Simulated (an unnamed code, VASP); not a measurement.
# GeH2C in VASP and in the unnamed code

File INCAR:

```
ALGO = Normal ; DIPOL = 0.5 0.5 0.260
EDIFF = 1E-6 ; ENCUT = 520
GGA = PE ; IDIPOL = 3
ISIF = 2 ; ISMEAR = 0
IVDW = 12 ; LASPH = T
LCHARG = F ; LDIPOL = T
LREAL = F ; LWAVE = F
NBANDS = 18 ; NELM = 60
PREC = Accurate ; SIGMA = 0.05
```

File KPOINTS:

```
k-points
0
Gamma
  9 9 1
```

File POSCAR:

```
GeH2C
1.0
    3.2525142890      0.0000000000      0.0000000000
   -1.6262571445      2.8167600005      0.0000000000
    0.0000000000      0.0000000000     24.0243773184
C Ge H
1 1 2
Direct
    0.3333333333      0.6666666667      0.2772449295
    0.6666666667      0.3333333333      0.2516889413
    0.3333333333      0.6666666667      0.3230963515
    0.6666666667      0.3333333333      0.1873097454
```

Input for the unnamed code:

```yaml
crystal:
  lattice:
    - [3.2525142912, 0.0, 0.0]
    - [-1.6262571456, 2.8167600024, 0.0]
    - [0.0, 0.0, 24.0243773248]
  atoms:
    - { symbol: C, position: [0.3333333333, 0.6666666667, 0.2772449295] }
    - { symbol: Ge, position: [0.6666666667, 0.3333333333, 0.2516889412] }
    - { symbol: H, position: [0.3333333333, 0.6666666667, 0.3230963516] }
    - { symbol: H, position: [0.6666666667, 0.3333333333, 0.1873097454] }
basis:
  ecutwfc: 420
kpoints:
  mp_grid: { grid: [9, 9, 1] }
hamiltonian:
  xc: pbe
  dispersion: d3bj
scf:
  occupations: { method: gaussian, width: 0.05 }
output:
  forces: true
  eigenvalues: true
efield:
  axis: 3
  dipole_correction: true
  ramp_width: 0.04
```

Alike in both runs: task single point; functional PBE; dispersion D3(BJ); k mesh 9 × 9 × 1; occupations gaussian, width 0.05 eV; no spin polarisation.

|  | VASP | unnamed code |
| --- | --- | --- |
| version | VASP 6.6.1 | unnamed code |
| potentials or method | VASP PAW PBE potentials, release 64 (C, Ge_d, H) | scalar-relativistic, plane waves, PAW |
| plane-wave cutoff (eV) | 520 | 420 |
| valence electrons in the cell | 20 | 20 |

VASP gave:

* gap on the k mesh at the Fermi level (eV): 3.34
* least direct gap on the mesh (eV): 3.34
* rms of the force components (eV/Å): 0.016

Q: What did the unnamed code give for the same quantities?

A: gap on the k mesh at the Fermi level (eV): 3.34; least direct gap on the mesh (eV): 3.34; rms of the force components (eV/Å): 0.002.

Atom by atom the forces differ by 0.017 eV/Å (rms over components). The functional is the same, so the differences come from potentials, cutoffs and numerics.
